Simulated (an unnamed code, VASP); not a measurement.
# AlN in two plane-wave programs

Wanted: the spread between two codes on one cell, functional and k mesh. The cell is taken from a series of runs on this material, whose earlier steps may have relaxed, scaled, displaced or heated it; both programs get it as it stands.

Calculated with the unnamed code; plane waves, with VASP 6.6.1 beside it; HSE06.

## Step 1: The structure

Symmetry: Fm-3m, No. 225, cubic system. Conventional cell: a = 4.124 Å, b = 4.124 Å, c = 4.124 Å, α = 90.00°, β = 90.00°, γ = 90.00°. Nearest to Al lie 6 N at 2.06 Å. Nearest to N lie 6 Al at 2.06 Å. Farther neighbours and most contacts between anions are not listed.

As a file:

```xyz
2
Lattice="0.0000 2.0619 2.0619 2.0619 0.0000 2.0619 2.0619 2.0619 0.0000" Properties=species:S:1:pos:R:3 pbc="T T T"
Al    0.0000    0.0000    0.0000
N     2.0619    2.0619    2.0619
```

## Step 2: VASP: single point, HSE06

With cell and atoms fixed, the geometry can't cause a difference; cores, projectors, grids and the points listed under the comparison can.

Lines of VASP's logs that name or quote its potential files are left out.

The run reads the wave functions of an earlier VASP run, which isn't shown here.

INCAR

```
SYSTEM = AlN
PREC = Accurate
ENCUT = 520
EDIFF = 1E-06
NELM = 100
ISMEAR = -1
SIGMA = 0.02
LREAL = .FALSE.
ALGO = Normal
LHFCALC = .TRUE.
AEXX = 0.25
GGA = PE
HFSCREEN = 0.208
LASPH = .TRUE.
NBANDS = 10
PRECFOCK = Fast
LORBIT = 11
LWAVE = .FALSE.
LCHARG = .FALSE.
KPAR = 8
ISIF = 2
```

POSCAR

```
AlN
1.0
    0.0000000000      2.0619173377      2.0619173377
    2.0619173377      0.0000000000      2.0619173377
    2.0619173377      2.0619173377      0.0000000000
Al N
1 1
Direct
    0.0000000000      0.0000000000      0.0000000000
    0.5000000000      0.5000000000      0.5000000000
```

KPOINTS

```
Automatic mesh
0
Gamma
8 8 8
0 0 0
```

The projector-augmented-wave data sets are Al and N (PBE family, release 64).

Started as:

```console
mpirun -np 8 vasp_std
```

Numbers of over 12 decimals in the logs are rounded to 6 here.

Log:

```text
[banner, memory and clock lines left out]
running    8 mpi-ranks, on    1 nodes
 distrk:  each k-point on    1 cores,    8 groups
 distr:  one band on    1 cores,    1 groups

 POSCAR found type information on POSCAR AlN
 POSCAR found :  2 types and       2 ions
|                                                                             |
|           W    W    AA    RRRRR   N    N  II  N    N   GGGG   !!!           |
|           W    W   A  A   R    R  NN   N  II  NN   N  G    G  !!!           |
|           W    W  A    A  R    R  N N  N  II  N N  N  G       !!!           |
|           W WW W  AAAAAA  RRRRR   N  N N  II  N  N N  G  GGG   !            |
|           WW  WW  A    A  R   R   N   NN  II  N   NN  G    G                |
|           W    W  A    A  R    R  N    N  II  N    N   GGGG   !!!           |
|                                                                             |
|     For optimal performance we recommend to set                             |
|       NCORE = 2 up to number-of-cores-per-socket                            |
|     NCORE specifies how many cores store one orbital (NPAR=cpu/NCORE).      |
|     This setting can greatly improve the performance of VASP for DFT.       |
|     The default, NCORE=1 might be grossly inefficient on modern             |
|     multi-core architectures or massively parallel machines. Do your        |
|     Unfortunately you need to use the default for GW and RPA                |
|     calculations (for HF NCORE is supported but not extensively tested      |
|     yet).                                                                   |
|                                                                             |

 LDA part: xc-table for (Slater+PW92), standard interpolation
 found WAVECAR, reading the header
 POSCAR, INCAR and KPOINTS ok, starting setup
 FFT: planning ... GRIDC
 FFT: planning ... GRID_SOFT
 FFT: planning ... GRID
 reading WAVECAR
 the WAVECAR file was read successfully
 initial charge from wavefunction
 entering main loop
       N       E                     dE             d eps       ncg     rms          rms(c)
DAV:   1    -0.170689753634E+02   -0.17069E+02   -0.54400E-01   720   0.470E+00    0.756E+00
DAV:   2    -0.170712323768E+02   -0.22570E-02   -0.41145E-03   674   0.518E-01    0.487E+00
DAV:   3    -0.170706095837E+02    0.62279E-03   -0.15176E-04   644   0.108E-01    0.293E+00
DAV:   4    -0.170703858570E+02    0.22373E-03   -0.56874E-05   656   0.564E-02    0.171E+00
DAV:   5    -0.170703093226E+02    0.76534E-04   -0.19406E-05   654   0.345E-02    0.992E-01
DAV:   6    -0.170702820567E+02    0.27266E-04   -0.68193E-06   668   0.217E-02    0.575E-01
DAV:   7    -0.170702726392E+02    0.94175E-05   -0.23164E-06   622   0.125E-02    0.332E-01
DAV:   8    -0.170702694309E+02    0.32083E-05   -0.78463E-07   372   0.737E-03    0.195E-01
DAV:   9    -0.170702683984E+02    0.10325E-05   -0.32673E-07   318   0.474E-03    0.113E-01
DAV:  10    -0.170702681076E+02    0.29079E-06   -0.12364E-07   302   0.297E-03
   1 F= -.17070268E+02 E0= -.17070268E+02  d E =-.164955E-12
```

Parts of OUTCAR (step 2):

```text
ion  position               nearest neighbor table
   1  0.000  0.000  0.000-   2 2.06   2 2.06   2 2.06   2 2.06   2 2.06   2 2.06
   2  0.500  0.500  0.500-   1 2.06   1 2.06   1 2.06   1 2.06   1 2.06   1 2.06

  LATTYP: Found a face centered cubic cell.
 ALAT       =     4.1238346754

 Subroutine GETGRP returns: Found 48 space group operations
 (whereof 48 operations were pure point group operations)

The static configuration has the point symmetry O_h .

 Found     29 irreducible k-points:

   k-points           NKPTS =     29   k-points in BZ     NKDIM =    512   number of bands    NBANDS=     10

   dimension x,y,z NGX =    24 NGY =   24 NGZ =   24
   dimension x,y,z NGXF=    48 NGYF=   48 NGZF=   48

   ENCUT  =  520.0 eV  38.22 Ry    6.18 a.u.   5.42  5.42  5.42*2*pi/ulx,y,z

   NELECT =       8.0000    total number of electrons

 k-points in reciprocal lattice and weights: Automatic mesh
   0.00000000  0.00000000  0.00000000       0.002
   0.12500000  0.00000000  0.00000000       0.016
   0.25000000  0.00000000  0.00000000       0.016
   0.37500000  0.00000000  0.00000000       0.016
   0.50000000  0.00000000  0.00000000       0.008
   0.12500000  0.12500000  0.00000000       0.012
   0.25000000  0.12500000  0.00000000       0.047
   0.37500000  0.12500000  0.00000000       0.047
   0.50000000  0.12500000  0.00000000       0.047
[...]
-0.37500000  0.50000000  0.12500000       0.023
  -0.25000000  0.50000000  0.25000000       0.012

  exchange ACFDT corr.  =         0.00000000  see jH, gK, PRB 81, 115126

 average (electrostatic) potential at core
       1 -66.2487       2 -52.7148

 E-fermi :   8.8656

 k-point     1 :       0.0000    0.0000    0.0000
  band No.  band energies     occupation
      1     -10.2970      2.00000
      2       8.3795      2.00000
      3       8.3795      2.00000
      4       8.3795      2.00000
      5      14.6663      0.00000
      6      21.9499      0.00000
      7      21.9499      0.00000
      8      21.9499      0.00000
      9      26.9684      0.00000
    ...

 k-point     2 :       0.1250    0.0000    0.0000
  band No.  band energies     occupation
      1      -9.9738      2.00000
      2       6.7937      2.00000
      3       8.2003      2.00000
      4       8.2003      2.00000
      5      15.6313      0.00000
      6      20.7413      0.00000
      7      22.3430      0.00000
      8      22.3430      0.00000
      9      25.4776      0.00000
    ...

 k-point     3 :       0.2500    0.0000    0.0000
  band No.  band energies     occupation
      1      -9.0581      2.00000
      2       3.8130      2.00000
      3       7.8088      2.00000
      4       7.8088      2.00000
      5      16.1801      0.00000
      6      20.7816      0.00000
      7      21.8966      0.00000
      8      21.8966      0.00000
      9      25.9202      0.00000
    ...

  Total       -1.8388120     -1.8388120     -1.8388120      0.0000000     -0.0000000      0.0000000
  in kB     -168.0367045   -168.0367045   -168.0367045      0.0000000     -0.0000000      0.0000000
  external PRESSURE =    -168.0367045 kB  Pullay stress =       0.0000000 kB

  energy-cutoff  :      520.00
  volume of cell :       17.53
      direct lattice vectors                 reciprocal lattice vectors
     0.000000000  2.061917338  2.061917338    -0.242492747  0.242492747  0.242492747
     2.061917338  0.000000000  2.061917338     0.242492747 -0.242492747  0.242492747
     2.061917338  2.061917338  0.000000000     0.242492747  0.242492747 -0.242492747

 POSITION                                       TOTAL-FORCE (eV/Angst)
 -----------------------------------------------------------------------------------
      0.00000      0.00000      0.00000         0.000000     -0.000000      0.000000
      2.06192      2.06192      2.06192        -0.000000      0.000000      0.000000
 -----------------------------------------------------------------------------------
    total drift:                               -0.000013     -0.000020     -0.000020

  FREE ENERGIE OF THE ION-ELECTRON SYSTEM (eV)
  ---------------------------------------------------
  free  energy   TOTEN  =       -17.0702681076 eV

  energy  without entropy=      -17.0702681076  energy(sigma->0) =      -17.07026811

 total charge
# of ion       s       p       d       tot
------------------------------------------
    1        0.348   0.385   0.000   0.733
    2        1.218   2.617   0.000   3.835
--------------------------------------------------
tot          1.566   3.001   0.000   4.568

[... 3 further parts left out ...]
```

The run ends at a pressure of -16.80 GPa.

## Step 3: unnamed code: single point, HSE06

The unnamed code runs on its PAW soft_1 files.

The same cell, functional, mesh and smearing now go to the unnamed code.

input.yaml

```yaml
crystal:
  lattice:
    - [0.0, 2.0619173377, 2.0619173377]
    - [2.0619173377, 0.0, 2.0619173377]
    - [2.0619173377, 2.0619173377, 0.0]
  atoms:
    - { symbol: Al, position: [0.0, 0.0, 0.0] }
    - { symbol: "N", position: [0.5, 0.5, 0.5] }
kpoints:
  mp_grid: { grid: [8, 8, 8] }
scf:
  occupations: { method: fermi_dirac, width: 0.02 }
hamiltonian:
  xc: hse06
  pseudopotentials: { kind: paw, paw: { folder: soft_1 } }
basis:
  ecutwfc: 600
output:
  forces: true
  stress: true
```

Started as:

```console
dft run input.yaml --threads 8 --pin off --max-ram 18432MiB --backend cpu --events-out ev --progress --plain --runs-dir out
```

Log:

```text
Warning: output.stress: scf.convergence.dr2_threshold = 1e-7 eV (the SCF's general default) is looser than the 2e-10 eV advised for a printed stress (1e-10 eV for each atom of the cell: 2). What an SCF threshold leaves in a stress goes as its square root, and in the free energy as the threshold itself, and one threshold admits the most on a small cell: [figures from the program's tests cut] Set scf.convergence.dr2_threshold to 2e-10 eV or tighter. The threshold is an SCF's pass mark: one that does not reach it within its budget of iterations ends unconverged, or closes short of it on a stop that the run arms, and scf.convergence.dr2_threshold's page says what that costs each kind of run
Warning: output.stress: scf.exx.energy_threshold = 1e-6 eV is looser than the 2e-8 eV advised for a stress under a hybrid functional (1e-8 eV for each atom of the cell: 2). Every SCF of the exchange loop can meet its threshold on dr2 while the loop round them stops early: no threshold on dr2 bounds what that leaves in the stress. Set scf.exx.energy_threshold to 2e-8 eV or tighter. The threshold is the loop's pass mark: a loop that does not reach it within its budget of cycles ends unconverged, and scf.exx.energy_threshold's page has the law
Engine: dft, aarch64-unknown-linux-gnu
Pseudopotentials: kind: paw
Pseudopotential: Al, paw, valence charge 3, recommended cutoff 420 eV (normal), soft_1/Al.paw
Pseudopotential: N, paw, valence charge 5, recommended cutoff 420 eV (normal), soft_1/N.paw
Functional definition: HSE06
  parameter a = 0.25
  parameter omega = 0.11/bohr
  exchange = pbe_x - a*pbe_x_sr(omega) + a*exact_x_sr(omega)
  correlation = pbe_c
Crystal: 2 atoms, lattice volume = 17.532 Å³
Basis set: ecut = 600 eV, 561 PW (Γ), exchange–correlation on 48×48×48 points (8 copies of the dense FFT grid, shifted against one another)
Bands: 8, of which v1, the nominal top of the filled ones, is band 4 counted from 1 (3 counted from 0)
Symmetry: 48 space group operations
Space group: Fm-3m (ITA 225), of the structure as read, at distance tolerance 2.6e-5 Å
k-points: 29 of 512
Non-local potential: Al, projectors of the file, l = 0: 2, l = 1: 2, l = 2: 1
Non-local potential: N, projectors of the file, l = 0: 2, l = 1: 2, l = 2: 1
PAW form: soft (Blöchl's): semilocal exchange-correlation on the pseudo side does not see the compensation charge
PAW frozen core: Al, regenerated for the run's functional, and the local potential with it (the file was generated under x = pbe(κ = 0.804, μ = 0.219515), c = pbe(β = 0.066725))
PAW frozen core: N, regenerated for the run's functional, and the local potential with it (the file was generated under x = pbe(κ = 0.804, μ = 0.219515), c = pbe(β = 0.066725))
PAW one-centre angular grid: Al, 110 points (default); XC on 64 Gauss nodes
PAW one-centre angular grid: N, 110 points (default); XC on 64 Gauss nodes
Initial density: superposition of atomic densities (chi_scale 0.1, normalization cell, long waves kept (reshape's long-wave potential 0.00 eV rms))
Initial wavefunctions: pseudopotential atomic-orbital guess
Functional: x = pbe(κ = 0.804, μ = 0.219515), c = pbe(β = 0.066725), warm-up for x = pbe(κ = 0.804, μ = 0.219515) + 0.25 (exact − pbe) at short range (hse, ω = 0.207870 Å⁻¹), c = pbe(β = 0.066725); HSE06 as pw.x's `hse` composes it (authors' and Libxc's form: `xc: wpbeh`)
SCF iter   1: F=—  HF=-924.871077 eV  |F-HF|=—  |Δ(HF+E_count)|=         —  Δρ=1.25e-1  dr2=3.20e0  ethr=1.00e-1  ⟨swp⟩=4.3  Hψ=767  notcnv=0
preconditioner: auto → none  [insulator: Δε(μ)=5.671 eV  Ē_g=16.977 eV  σ=0.020 eV  W_gap=1.00  n_scr=0 (ndim 8)  ℏωp=25.1 eV  f_vac=0.000  D(μ)=0.00/eV (n_scr^D=0)]
SCF iter   2: F=—  HF=-924.024490 eV  |F-HF|=—  |Δ(HF+E_count)|=   8.47e-1  Δρ=6.48e-2  dr2=4.11e-1  ethr=4.00e-2  ⟨swp⟩=3.3  Hψ=595  notcnv=0  defer=1
iter 3 solved again at ethr=4.83e-4 eV; its pass at ethr=5.14e-3 eV (dr2=3.86e-2 eV) is discarded
SCF iter   3: F=—  HF=-923.911069 eV  |F-HF|=—  |Δ(HF+E_count)|=   1.13e-1  Δρ=2.16e-2  dr2=3.89e-2  ethr=4.83e-4  ⟨swp⟩=2.8  Hψ=1008  notcnv=0  defer=3
SCF iter   4: F=-923.903330 eV  HF=-923.903685 eV  |F-HF|=3.55e-4  |Δ(HF+E_count)|=   7.38e-3  Δρ=2.32e-3  dr2=4.46e-4  ethr=4.83e-4  ⟨swp⟩=2.1  Hψ=468  notcnv=0  defer=2
SCF 1 stopped early in 4 iterations: F = -923.903330 eV  dr2 = 4.46e-4
  greatest PAW one-centre occupation: 0.785 electrons in one spin orbital (limit 2), on the N atom at site 1 (counted from 0), in its partial waves of l = 0
Initial density: handed on by an earlier stage of this run
Initial wavefunctions: those handed on with the density
Functional: x = pbe(κ = 0.804, μ = 0.219515) + 0.25 (exact − pbe) at short range (hse, ω = 0.207870 Å⁻¹), c = pbe(β = 0.066725); HSE06 as pw.x's `hse` composes it (authors' and Libxc's form: `xc: wpbeh`)
Exchange kernel: α = 0.2500, screened, ω = 0.2079 Å⁻¹, Wigner–Seitz truncation, v(0) = 1046.4850 eV·Å³, q-mesh 8×8×8, nearest image of the exchange supercell L = 23.33 Å, pair-density grid 15×15×15, without the augmentation charges, whose exchange is taken in its separable form by FFT convolution over the k-point mesh (sized by the pseudopotential files, 20×20×20 at the most), smooth part of the exact exchange by density-matrix convolution
Frozen-core exchange: fock
SCF iter   1: F=—  HF=-924.364671 eV  |F-HF|=—  |Δ(HF+E_count)|=         —  Δρ=5.42e-3  dr2=3.60e-3  ethr=5.57e-5  ⟨swp⟩=4.9  Hψ=940  notcnv=0
preconditioner: auto → none  [insulator: Δε(μ)=5.434 eV  Ē_g=18.350 eV  σ=0.020 eV  W_gap=1.00  n_scr=0 (ndim 8)  ℏωp=25.1 eV  f_vac=0.000  D(μ)=0.00/eV (n_scr^D=0)]
SCF iter   2: F=—  HF=-924.363148 eV  |F-HF|=—  |Δ(HF+E_count)|=   1.52e-3  Δρ=6.74e-4  dr2=2.75e-4  ethr=4.09e-5  ⟨swp⟩=2.0  Hψ=464  notcnv=0
SCF iter   3: F=—  HF=-924.365594 eV  |F-HF|=—  |Δ(HF+E_count)|=   2.45e-3  Δρ=1.14e-3  dr2=8.89e-5  ethr=6.01e-7  ⟨swp⟩=4.0  Hψ=725  notcnv=0
SCF iter   4: F=—  HF=-924.365559 eV  |F-HF|=—  |Δ(HF+E_count)|=   3.48e-5  Δρ=1.57e-4  dr2=3.31e-6  ethr=6.01e-7  ⟨swp⟩=2.8  Hψ=390  notcnv=0
SCF iter   5: F=-924.365578 eV  HF=-924.365578 eV  |F-HF|=4.02e-9  |Δ(HF+E_count)|=   1.94e-5  Δρ=1.53e-5  dr2=3.50e-8  ethr=2.40e-8  ⟨swp⟩=3.8  Hψ=505  notcnv=0
SCF 2 converged in 5 iterations: F = -924.365578 eV  dr2 = 3.50e-8
hybrid outer 1: dexx = +2.796e-3 eV, tail = 2.16e-6 eV
Exchange kernel: α = 0.2500, screened, ω = 0.2079 Å⁻¹, Wigner–Seitz truncation, v(0) = 1046.4850 eV·Å³, q-mesh 8×8×8, nearest image of the exchange supercell L = 23.33 Å, pair-density grid 15×15×15, without the augmentation charges, whose exchange is taken in its separable form by FFT convolution over the k-point mesh (sized by the pseudopotential files, 20×20×20 at the most), smooth part of the exact exchange by density-matrix convolution
Frozen-core exchange: fock
SCF iter   1: F=—  HF=-924.365560 eV  |F-HF|=—  |Δ(HF+E_count)|=         —  Δρ=1.15e-5  dr2=9.33e-9  ethr=1.35e-7  ⟨swp⟩=3.9  Hψ=670  notcnv=0
preconditioner: auto → none  [insulator: Δε(μ)=5.425 eV  Ē_g=18.343 eV  σ=0.020 eV  W_gap=1.00  n_scr=0 (ndim 8)  ℏωp=25.1 eV  f_vac=0.000  D(μ)=0.00/eV (n_scr^D=0)]
SCF iter   2: F=-924.365560 eV  HF=-924.365560 eV  |F-HF|=9.32e-10  |Δ(HF+E_count)|=   5.51e-9  Δρ=5.42e-6  dr2=3.36e-9  ethr=9.57e-11  ⟨swp⟩=3.3  Hψ=447  notcnv=0
SCF 3 converged in 2 iterations: F = -924.365560 eV  dr2 = 3.36e-9
  Residual-converged pass: ⟨swp⟩=3.0  Hψ=420  notcnv=0  max |occ|·‖R‖ = 2.3e-6 eV (tolerance 2.4e-6 eV)  dr2=3.37e-9  dr2_onsite=1.59e-10  max |Δocc| = 0.0e0
hybrid outer 2: dexx = +1.428e-8 eV, tail = 7.35e-9 eV, Δε = 6.45e-4 eV (about 3.91e-5 eV left of the loop's levels)
hybrid SCF converged: 2 outer / 7 inner (+4 warm-up), last move |dexx| = 1.43e-8 eV, tail = 7.35e-9 eV
Stability not checked: this state was not tested for a lower state beside it, because the functional holds exact exchange (a hybrid, or Hartree-Fock), whose exchange loop this test does not read (fock_operator; see scf.lower_state_search)
Free energy (F): -924.365560 eV
Frozen-core exchange: fock
Harris-Foulkes:  -924.365560 eV  (|F-HF|=9.32e-10)
Internal energy: -924.365560 eV  (E = F + TS)
E sigma→0 (E₀):  -924.365560 eV
Fermi energy:    12.279557 eV
--- Per-component energies (eV) ---
  E_band       = 22.663905
  E_kinetic    = 157.745466
  E_local      = -161.043991  (includes V_loc(G=0)·N_el)
  E_nonlocal   = 41.898451
  E_hartree    = 63.368859
  E_xc         = -80.839799
  E_vxc        = -86.845826  (∫ρ·V_xc dr)
  E_exx        = -17.914758  (= α·E_x^exact, valence–valence)
  E_paw        = -598.274812  (= ΣΔE_a)
  E_vpaw       = -19.998196  (= ΣTr[D̂ρ^β])
  E_aug_tail   = 0.000025  (compensation charges beyond the density's cutoff)
  E_ewald      = -329.238007
  E_core_change = -0.066995  (= ΣΔE_core)
  E_smearing   = -0.000000  (= −TS)
  E_closure    = 0.000000  (closes the sum)
  Σ components = -924.365560   (vs F -924.365560, Δ=0.00e0)
--- Forces (eV/Å), atoms counted from 1 ---
  atom   1  Al    -0.00000000    -0.00000000    -0.00000000
  atom   2  N      0.00000000     0.00000000     0.00000000
  max |Σ_I F_I| component: 4.85e-30 eV/Å
--- Stress (GPa, compression-positive) ---
      -17.003252       0.000000       0.000000
        0.000000     -17.003252      -0.000000
        0.000000      -0.000000     -17.003252
  P = ⅓ Tr σ = -17.0033 GPa (-170.033 kbar)
--- Band table (eV; the first three rows and the last of 29) ---
  k-point 0: bands = ["-9.0726", "9.5673", "9.5673", "9.5673", "15.8663"]
  k-point 1: bands = ["-8.7513", "7.9847", "9.3842", "9.3842", "16.8274"]
  k-point 2: bands = ["-7.8425", "5.0106", "8.9838", "8.9838", "17.3667"]
  k-point 28: bands = ["-4.7709", "3.7366", "3.7366", "5.5548", "18.6488"]
  guard bands above this table: 3 of the run's 8 bands. The solve was not asked for them (output.publish_guard_bands: true or output.eigenvalues: true publishes all)
```

Together with a second run for the bands (not shown), it took 2.1 min on 8 threads of Arm Neoverse V1, shared host.

Reading the cycles: dr2 is the Hartree energy of the density residual (eV), the measure of convergence; HF is the Harris–Foulkes estimate of the energy, which meets the free energy F at convergence.

The run ends at a pressure of -17.00 GPa.

## Step 4: Differences

Known differences besides the potentials themselves: exact exchange at q = 0 is treated differently, which shows on coarse meshes; VASP keeps PBE cores, the unnamed code makes them for the functional; the cutoff is 600 eV in the unnamed code and 520 eV in VASP; VASP takes a coarser grid for exact exchange (PRECFOCK = Fast). Total energies have different zeros and are not compared.

Compared:

```csv
quantity,unnamed code,VASP,difference
pressure (GPa),-17.00,-16.80,-0.20
gap on the k mesh (eV),5.425,5.360,+0.065
```

A gap on the mesh is an upper bound, since the band edges may lie between its points.

## Step 5: Summary of results

| Item | Value |
| --- | --- |
| difference in gap on the k mesh (single point, HSE06) | 0.065 eV |

In words: The difference in gap on the k mesh is 0.065 eV (single point, HSE06), within the 0.08 eV picked in this series as the mark of a large difference. How closely two codes agree says nothing of how well the functional describes the real material.

[Lines on the potential files, build, host, timing and source positions are cut from VASP's logs without a mark.]

[Logs are printed without paths, hosts, clocks, repeated set-up lines and the standing remarks that a program may print on its own settings, such as how far it seeks lower states.]

[Hosts, paths, dates, database ids (printed as entryN), source tags and the programs' standing remarks are cut or masked in the printed files.]

[VASP runs that did not converge can be left out without a line of their own.]
